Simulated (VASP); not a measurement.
# Pd in VASP: single point with PBE

Aim: the single point of Pd with PBE.

Program: VASP 6.6.1. These are calculated values, not measurements. Logs are shortened: lines on timing, memory, paths and dates and some standing lists are left out, and cuts for length are marked.

**1. The cell of the first run**

The cell holds a slab with vacuum, 16 atoms: a = 5.501 Å, b = 5.501 Å, c = 28.353 Å, α = 90.00°, β = 90.00°, γ = 60.00°.

**2. Single point, PBE**

Contents of INCAR:

```
  PREC = Accurate
  ENCUT = 520
  EDIFF = 1E-6
  ISMEAR = -1
  SIGMA = 0.1
  LREAL = Auto
  LASPH = T
  NELM = 60
  ALGO = Normal
  ISIF = 2
  LWAVE = F
  LCHARG = F
  LDIPOL = T
  IDIPOL = 3
  DIPOL = 0.5 0.5 0.438
  GGA = PE
  NBANDS = 94
```

Contents of KPOINTS:

```
Automatic mesh
0
Gamma
  6 6 1
```

Contents of POSCAR:

```
Pd
1.0
    5.5012907577      0.0000000000      0.0000000000
    2.7506453788      4.7642575497      0.0000000000
    0.0000000000      0.0000000000     28.3532667285
Pd
16
Direct
    0.0000000000      0.0000000000      0.3174237412
    0.1666666666      0.1666666667      0.3966348095
    0.3326195610      0.3345248556      0.4781362040
   -0.0021092578     -0.0005491635      0.5581257800
    0.0000000000      0.5000000000      0.3174237412
    0.1666666666      0.6666666667      0.3966348095
    0.3338927884      0.8322144232      0.4777341230
   -0.0001327914      0.5002655827      0.5612122004
    0.5000000000      0.0000000000      0.3174237412
    0.6666666666      0.1666666667      0.3966348095
    0.8328555834      0.3345248556      0.4781362040
    0.5026584213     -0.0005491635      0.5581257800
    0.5000000000      0.5000000000      0.3174237412
    0.6666666666      0.6666666667      0.3966348095
    0.8340676632      0.8318646736      0.4772817609
    0.5005999698      0.4988000603      0.5612343945
```

Potentials or basis: VASP PAW PBE potentials, release 64 (Pd).

The run is started by

```
cat potpaw_PBE.64/Pd/POTCAR > POTCAR
mpirun -np 1 vasp_std > vasp.out
```

OUTCAR:

```text
PREC = Accurate
   ENCUT = 520
   EDIFF = 1E-6
   ISMEAR = -1
   LREAL = Auto
   LASPH = T
   NELM = 60
   ISIF = 2
   GGA = PE

 ion  position               nearest neighbor table
   1  0.000  0.000  0.317-   5 2.75   5 2.75  13 2.75  13 2.75   9 2.75   9 2.75   6 2.75   2 2.75
                            10 2.75
   2  0.167  0.167  0.397-   6 2.75   6 2.75  14 2.75  14 2.75  10 2.75  10 2.75   5 2.75   1 2.75
                             9 2.75   7 2.80  11 2.81   3 2.81
   3  0.333  0.335  0.478-  15 2.74   7 2.74  11 2.75  11 2.75   7 2.76  15 2.76  12 2.77   6 2.80
                             2 2.81  10 2.81  16 2.84   8 2.84
   4  0.998  0.999  0.558-  12 2.72   8 2.74  16 2.74  16 2.76   8 2.76  11 2.77  12 2.78  15 2.78
                             7 2.79
   5  0.000  0.500  0.317-   1 2.75   1 2.75   9 2.75   9 2.75  13 2.75  13 2.75   2 2.75   6 2.75
                            14 2.75
   6  0.167  0.667  0.397-   2 2.75   2 2.75  10 2.75  10 2.75  14 2.75  14 2.75   1 2.75   5 2.75
                            13 2.75  15 2.78   7 2.79   3 2.80
   7  0.334  0.832  0.478-   3 2.74  11 2.74  15 2.75  15 2.75   3 2.76  11 2.76  12 2.79   4 2.79
                            14 2.79   6 2.79   2 2.80  16 2.85
   8  1.000  0.500  0.561-  12 2.74   4 2.74  16 2.75  16 2.75   4 2.76  12 2.76  11 2.84   3 2.84
                            15 2.86
   9  0.500  0.000  0.317-  13 2.75  13 2.75   5 2.75   5 2.75   1 2.75   1 2.75  14 2.75  10 2.75
                             2 2.75
  10  0.667  0.167  0.397-  14 2.75  14 2.75   6 2.75   6 2.75   2 2.75   2 2.75  13 2.75   9 2.75
                             1 2.75  15 2.79   3 2.81  11 2.81
  11  0.833  0.335  0.478-  15 2.74   7 2.74   3 2.75   3 2.75   7 2.76  15 2.76   4 2.77  14 2.80
                             2 2.81  10 2.81  16 2.84   8 2.84
  12  0.503  0.999  0.558-   4 2.72   8 2.74  16 2.74  16 2.76   8 2.76   3 2.77   4 2.78  15 2.78
                             7 2.79
  13  0.500  0.500  0.317-   9 2.75   9 2.75   1 2.75   1 2.75   5 2.75   5 2.75  10 2.75  14 2.75
                             6 2.75
  14  0.667  0.667  0.397-  10 2.75  10 2.75   2 2.75   2 2.75   6 2.75   6 2.75   9 2.75  13 2.75
                             5 2.75  15 2.78   7 2.79  11 2.80
  15  0.834  0.832  0.477-  11 2.74   3 2.74   7 2.75   7 2.75  11 2.76   3 2.76   6 2.78  14 2.78
                             4 2.78  12 2.78  10 2.79   8 2.86
  16  0.501  0.499  0.561-  12 2.74   4 2.74   8 2.75   8 2.75   4 2.76  12 2.76   3 2.84  11 2.84
                             7 2.85

  LATTYP: Found a hexagonal cell.
 ALAT       =     5.5012907576
 C/A-ratio  =     5.1539298644

  Lattice vectors:

 A1 = (  -2.7506453788,  -4.7642575497,   0.0000000000)
 A2 = (   5.5012907577,   0.0000000000,   0.0000000000)
 A3 = (   0.0000000000,   0.0000000000,  28.3532667285)

Analysis of symmetry for initial positions (statically):
=====================================================================
 Subroutine PRICEL returns:
 Original cell was already a primitive cell.

 Routine SETGRP: Setting up the symmetry group for a
 hexagonal supercell.

 Subroutine GETGRP returns: Found  2 space group operations
 (whereof  1 operations were pure point group operations)
[... 154 lines left out ...]
     AMIX_MAG =   1.60;   BMIX_MAG =  1.00
  volume/ion in A,a.u.               =      46.45       313.43
  Fermi-wavevector in a.u.,A,eV,Ry     =   0.981207  1.854212 13.099235  0.962767
  Thomas-Fermi vector in A             =   2.112196
   LORBIT       =      0    0 simple, 1 ext, 2 COOP (PROOUT), +10 PAW based schemes
   GGA     = PE    functional components
[... 5 lines left out ...]
 non-spin polarized calculation
  energy-cutoff  :      520.00
  volume of cell :      743.13
 maximum number of plane-waves:     20080
 NGX is ok and might be reduce to    42
   NGX = 21   NGY = 21   NGZ =105

 dipolmoment           0.000000      0.000000     -0.017856 electrons x Angstroem

 number of electron     159.9999956 magnetization

 dipolmoment           0.000000      0.000000      0.003580 electrons x Angstroem

 Free energy of the ion-electron system (eV)
  ---------------------------------------------------
  ext. energy  EPLUGINS =         0.00000000
  ---------------------------------------------------
  free energy    TOTEN  =       -79.67049398 eV

  energy without entropy =      -78.55571696  energy(sigma->0) =      -79.11310547

 E-fermi :  -0.4925     XC(G=0):  -4.8481

 val. band max:       -0.4929432988   @ k =   0.5000   0.1667   0.0000
 cond. band min:      -0.4854026830   @ k =   0.1667   0.0000   0.0000
 fundamental gap:      0.0075406158
 Fermi energy:        -0.4925227468

 k-point     1 :       0.0000    0.0000    0.0000
  band No.  band energies     occupation
      1      -7.0313      2.00000
      2      -6.0073      2.00000
      3      -5.4978      2.00000
      4      -5.4957      2.00000
      5      -5.4838      2.00000
      6      -5.4812      2.00000
[... 1224 lines left out ...]
     91       3.0904      0.00000
     92       3.0932      0.00000
 [bands above 92 left out]

------------------------ aborting loop because EDIFF is reached ----------------------------------------

 vacuum level on the upper side and lower side of the slab       (xc-potential included)        -0.127        -0.149

  FORCE on cell =-STRESS in cart. coord.  units (eV):
  Direction    XX          YY          ZZ          XY          YZ          ZX
  --------------------------------------------------------------------------------------
  -------------------------------------------------------------------------------------
  Total       -1.0126189     -1.0552182      1.4709155      0.0000000     -0.0111372      0.0000000
  in kB       -2.1832008     -2.2750445      3.1712856      0.0000000     -0.0240118      0.0000000
  external PRESSURE =      -0.4289866 kB  Pullay stress =       0.0000000 kB

 VOLUME and BASIS-vectors are now :
 -----------------------------------------------------------------------------
  energy-cutoff  :      520.00
  volume of cell :      743.13
      direct lattice vectors                 reciprocal lattice vectors
     5.501290758  0.000000000  0.000000000     0.181775522 -0.104948147  0.000000000
     2.750645379  4.764257550  0.000000000     0.000000000  0.209896293  0.000000000
     0.000000000  0.000000000 28.353266728     0.000000000  0.000000000  0.035269305

 POSITION                                       TOTAL-FORCE (eV/Angst)
 -----------------------------------------------------------------------------------
      0.00000      0.00000      9.00000         0.001203      0.002382     -0.294889
      1.37532      0.79404     11.24589        -0.000000      0.007354      0.361341
      2.75000      1.59376     13.55672         0.007419     -0.010985      0.020060
      8.23882      4.76164     15.82469         0.145105     -0.009822      0.091116
      1.37532      2.38213      9.00000         0.000000     -0.003480     -0.293927
      2.75065      3.17617     11.24589         0.013168     -0.015214      0.328115
[... 8 lines left out ...]
      6.87661      3.96322     13.53250        -0.000000      0.019575      0.049960
      4.12597      2.37641     15.91283        -0.000000      0.071632     -0.230062
 -----------------------------------------------------------------------------------
    total drift:                                0.000001      0.004554     -0.003301

  FREE ENERGIE OF THE ION-ELECTRON SYSTEM (eV)
  ---------------------------------------------------
  free  energy   TOTEN  =       -79.6704939834 eV

  energy  without entropy=      -78.5557169629  energy(sigma->0) =      -79.11310547

 vacuum level on the upper side and lower side of the slab         4.637         4.614
```

stdout:

```text
POSCAR found type information on POSCAR Pd
 POSCAR found :  1 types and      16 ions
 scaLAPACK will be used
 LDA part: xc-table for (Slater+PW92), standard interpolation
 POSCAR, INCAR and KPOINTS ok, starting setup
 FFT: planning ... GRIDC
 FFT: planning ... GRID_SOFT
 FFT: planning ... GRID
 WAVECAR not read
 entering main loop
```

It took 34 min on 1 thread of Intel Xeon 6975P-C (Granite Rapids), shared host; peak memory 1.1 GiB.

What came out:

```
Free energy            : -79.6705 eV
Largest force          : 0.361 eV/Å
Band gap on the k mesh : zero (bands 80 and 81 overlap by 0.51 eV)
```

Forces in eV/Å, atoms in the order of the input:
```
Pd   0.001  0.002 -0.295
Pd   0.000  0.007  0.361
Pd   0.007 -0.011  0.020
Pd   0.145 -0.010  0.091
Pd   0.000 -0.003 -0.294
Pd   0.013 -0.015  0.328
Pd   0.000  0.008  0.009
Pd   0.000 -0.056 -0.239
Pd  -0.001  0.002 -0.295
Pd   0.000  0.022  0.345
Pd  -0.007 -0.011  0.020
Pd  -0.145 -0.010  0.091
Pd   0.000 -0.002 -0.291
Pd  -0.013 -0.015  0.328
Pd   0.000  0.020  0.050
Pd   0.000  0.072 -0.230
```
